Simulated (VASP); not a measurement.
OSZICAR of a VASP run on HgSe (space group F-43m):

File OSZICAR:
```
       N       E                     dE             d eps       ncg     rms          rms(c)
DAV:   1     0.769928671452E+02    0.76993E+02   -0.66002E+03   942   0.788E+02
DAV:   2    -0.162385158352E+01   -0.78617E+02   -0.75433E+02  1095   0.230E+02
DAV:   3    -0.431698428517E+01   -0.26931E+01   -0.26867E+01  1065   0.437E+01
DAV:   4    -0.432849804343E+01   -0.11514E-01   -0.11513E-01  1020   0.281E+00
DAV:   5    -0.432856328781E+01   -0.65244E-04   -0.65244E-04  1060   0.198E-01    0.851E+00
DAV:   6    -0.403297328224E+01    0.29559E+00   -0.60658E-01  1319   0.119E+01    0.651E+00
DAV:   7    -0.402056412691E+01    0.12409E-01   -0.13481E-01   975   0.303E+00    0.276E+00
DAV:   8    -0.401943374376E+01    0.11304E-02   -0.17566E-02   960   0.189E+00    0.234E-01
DAV:   9    -0.401925559393E+01    0.17815E-03   -0.21440E-03  1060   0.729E-01    0.103E-01
DAV:  10    -0.401925672858E+01   -0.11346E-05   -0.19320E-04   955   0.206E-01    0.332E-02
DAV:  11    -0.401927175718E+01   -0.15029E-04   -0.47332E-05   925   0.766E-02    0.151E-02
DAV:  12    -0.401926971704E+01    0.20401E-05   -0.13150E-05  1065   0.575E-02    0.515E-03
DAV:  13    -0.401926992892E+01   -0.21188E-06   -0.12716E-06   699   0.773E-03
   1 F= -.40192699E+01 E0= -.40183076E+01  d E =-.192458E-02
```

Which electronic solver shows in the log?

It is blocked Davidson (ALGO = Normal, or the opening steps of other solvers). The INCAR had ALGO = Normal.

Can the final energy be trusted as converged?

The run converged. It stopped with EDIFF = 1E-6, NELM = 100 (PBE GGA, plane waves, VASP's PBE PAW potentials (set 64)).

The structure comes from a computed database's HgSe entry; how it stands against other phases isn't given here. The cell was not relaxed at this level.
